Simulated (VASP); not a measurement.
VASP ran on this input.

**KPOINTS**
```
Automatic mesh
0
Gamma
6 6 6
0 0 0
```

**INCAR**
```
SYSTEM = EuS
PREC = Accurate
ENCUT = 400
EDIFF = 1E-6
NELM = 100
ALGO = Normal
LREAL = .FALSE.
LASPH = .TRUE.
ISMEAR = 0
SIGMA = 0.05
GGA = PE
LMAXMIX = 6
LWAVE = .FALSE.
LCHARG = .FALSE.
ISIF = 2
```

File POSCAR:
```
EuS
1
    3.0447000000     0.0000000000     3.0447000000
    0.0000000000     3.0447000000     3.0447000000
    3.0447000000     3.0447000000     0.0000000000
Eu S
1 1
Direct
  0.0000000000   0.0000000000   0.0000000000
  0.5000000000   0.5000000000   0.5000000000
```

POTCAR, in this order: Eu_2 S (PBE.64 set). Program: vasp_std.

Output

**standard output**
```
 -----------------------------------------------------------------------------
|                                                                             |
|     EEEEEEE  RRRRRR   RRRRRR   OOOOOOO  RRRRRR      ###     ###     ###     |
|     E        R     R  R     R  O     O  R     R     ###     ###     ###     |
|     E        R     R  R     R  O     O  R     R     ###     ###     ###     |
|     EEEEE    RRRRRR   RRRRRR   O     O  RRRRRR       #       #       #      |
|     E        R   R    R   R    O     O  R   R                               |
|     E        R    R   R    R   O     O  R    R      ###     ###     ###     |
|     EEEEEEE  R     R  R     R  OOOOOOO  R     R     ###     ###     ###     |
|                                                                             |
|     ERROR: the triple product of the basis vectors is negative exchange     |
|     two basis vectors                                                       |
|                                                                             |
|       ---->  I REFUSE TO CONTINUE WITH THIS SICK JOB ... BYE!!! <----       |
|                                                                             |
 -----------------------------------------------------------------------------
```

### Question
From input and log, find the fault in this run and mend it.

### Answer
The cause: the lattice vectors form a left-handed set. VASP stops with an error: ERROR: the triple product of the basis vectors is negative exchange two basis vectors ----> I REFUSE TO CONTINUE WITH THIS SICK JOB ... BYE!!! <---- To mend it, correct POSCAR.
POSCAR:
```
EuS
1
    0.0000000000     3.0447000000     3.0447000000
    3.0447000000     0.0000000000     3.0447000000
    3.0447000000     3.0447000000     0.0000000000
Eu S
1 1
Direct
  0.0000000000   0.0000000000   0.0000000000
  0.5000000000   0.5000000000   0.5000000000
```
The mended run (PBE GGA, plane waves, VASP's PBE PAW potentials (set 64)) converges, and its OSZICAR ends with
```
   1 F= -.10541433E+02 E0= -.10541433E+02  d E =-.212643E-13
```

The compound is EuS in the rock salt structure. The cell was not relaxed at this level. The 4f electrons are frozen in the core of the lanthanide potential, so 4f levels, which can set the real gap, and their magnetism are missing.
